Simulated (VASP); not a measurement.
Calculation: PBEsol GGA, VASP's PBE PAW potentials (set 64) (plane waves; VASP).

Input for VASP

File POSCAR:
```
ZnS(110) slab
1
    6.5604834860     0.0000000000     0.0000000000
   -0.0000000000     6.2083290833     0.0000000000
    0.0000000000     0.0000000000    24.3423979717
Zn S
10 10
Direct
  0.1159929954   0.0315421504   0.3624560862
  0.8840070046   0.5315421504   0.3624560862
  0.6700125636   0.9874770506   0.4197905200
  0.3299874364   0.4874770506   0.4197905200
  0.1693384549   0.9919674449   0.5000000000
  0.8306615451   0.4919674449   0.5000000000
  0.6700125636   0.9874770506   0.5802094800
  0.3299874364   0.4874770506   0.5802094800
  0.1159929954   0.0315421504   0.6375439138
  0.8840070046   0.5315421504   0.6375439138
  0.1786101346   0.3734048195   0.3397952595
  0.8213898654   0.8734048195   0.3397952595
  0.6655905291   0.3652020606   0.4220251218
  0.3344094709   0.8652020606   0.4220251218
  0.1676902902   0.3677803927   0.5000000000
  0.8323097098   0.8677803927   0.5000000000
  0.6655905291   0.3652020606   0.5779748782
  0.3344094709   0.8652020606   0.5779748782
  0.1786101346   0.3734048195   0.6602047405
  0.8213898654   0.8734048195   0.6602047405
```

INCAR:
```
SYSTEM = ZnS(110) slab
PREC = Normal; ENCUT = 400; LREAL = Auto
LASPH = .TRUE.
EDIFF = 1E-5; NELM = 100; NELMIN = 4
ALGO = Normal; LMAXMIX = 4
ISMEAR = 0; SIGMA = 0.05
GGA = PS
IBRION = 2; NSW = 120; ISIF = 2
EDIFFG = -0.03
LWAVE = .TRUE.; LCHARG = .FALSE.
DIPOL = 0.5 0.5 0.5
LDIPOL = .TRUE.; IDIPOL = 3
```

**KPOINTS**
```
Automatic mesh
0
G
 3 4 1
0 0 0
```

POTCAR, in this order: Zn S (PBE.64 set). Program: vasp_std.

### Question
What will the output report for the number of irreducible k-points (NKPTS), largest plane-wave count, number of space-group operations, FFT grid (NGX, NGY, NGZ)?

### Answer

```
Quantity                                        Value
--------------------------------------  -------------
number of irreducible k-points (NKPTS)              6
largest plane-wave count                        18040
number of space-group operations                    4
FFT grid (NGX, NGY, NGZ)                32 × 30 × 120
```

The cell is a thin slab with vacuum, built from ZnS (wurtzite, the high-temperature form): (110) face.
